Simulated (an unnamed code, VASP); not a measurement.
## One calculation of NbCu2, two programs

Contents of INCAR:

```
SYSTEM = NbCu2
PREC = Accurate
ENCUT = 600
EDIFF = 1E-6
ISMEAR = 0
SIGMA = 0.1
LREAL = .False.
LASPH = .True.
NELM = 80
ALGO = Normal
ISIF = 3
LWAVE = .False.
LCHARG = .False.
GGA = PE
IBRION = 2
NSW = 90
EDIFFG = -0.04
```

The input KPOINTS:

```
regular mesh
0
Gamma
  6 6 6
  0 0 0
```

Contents of POSCAR:

```
NbCu2
1.0
    0.0000000000      2.5863099800      2.5863099800
    2.5863099800      0.0000000000      2.5863099800
    2.5863099800      2.5863099800      0.0000000000
Nb Cu
1 2
Direct
    0.0000000000      0.0000000000      0.0000000000
    0.2500000000      0.2500000000      0.2500000000
    0.7500000000      0.7500000000      0.7500000000
```

Input for the unnamed code:

```yaml
crystal:
  lattice:
    - [0.0, 2.58630998, 2.58630998]
    - [2.58630998, 0.0, 2.58630998]
    - [2.58630998, 2.58630998, 0.0]
  atoms:
    - { symbol: Nb, position: [0.0, 0.0, 0.0] }
    - { symbol: Cu, position: [0.25, 0.25, 0.25] }
    - { symbol: Cu, position: [0.75, 0.75, 0.75] }
basis:
  ecutwfc: 420
kpoints:
  mp_grid: { grid: [6, 6, 6] }
hamiltonian:
  xc: pbe
scf:
  occupations: { method: gaussian, width: 0.1 }
  lower_state_search: "off"
output:
  forces: true
  stress: true
  eigenvalues: true
relax:
  adjacent_minimum: "off"
  f_tol: 0.04
  max_steps: 70
  cell: { stress_tol: 0.4 }
```

Change from the starting cell: species swapped into the CdF2 type (Fm-3m, No. 225).

Alike in both runs: task relaxation of cell and atoms; functional PBE; k mesh 6 × 6 × 6; occupations gaussian, width 0.1 eV; no spin polarisation.

|  | VASP | unnamed code |
| --- | --- | --- |
| version | VASP 6.6.1 | unnamed code |
| potentials or method | VASP PAW PBE potentials, release 64 (Nb_sv, Cu) | scalar-relativistic, plane waves, PAW |
| plane-wave cutoff (eV) | 600 | 420 |
| valence electrons in the cell | 35 | 51 |

```csv
,VASP,unnamed code,unnamed code less VASP
"gap on the k mesh at the Fermi level, each at its own relaxed structure (eV)",none,none,-
relaxed volume (Å³/atom),17.18,17.24,+0.061
relaxed cell length with the largest relative difference (Å),4.177,4.182,+0.0049
energy change over the relaxation (meV/atom),-1396,-1397,-0.5
```

A gap of «none» marks a metal or a gap that the smearing closes. The two sets of potentials don't hold the same shells in valence.

Caveats: the volume moved by over 15 % (VASP).

Time and hardware:

- unnamed code: 11 s of wall time on 1 thread of an Arm Neoverse V2, started by `dft run input.yaml --threads 1 --pin off --max-ram 2048MiB --backend cpu --events-out ev --progress --plain --runs-dir out`.

Each run was timed once on a shared host, so it is rough. The unnamed code's time covers its whole relaxation, of 9 steps. The unnamed code was a development build.
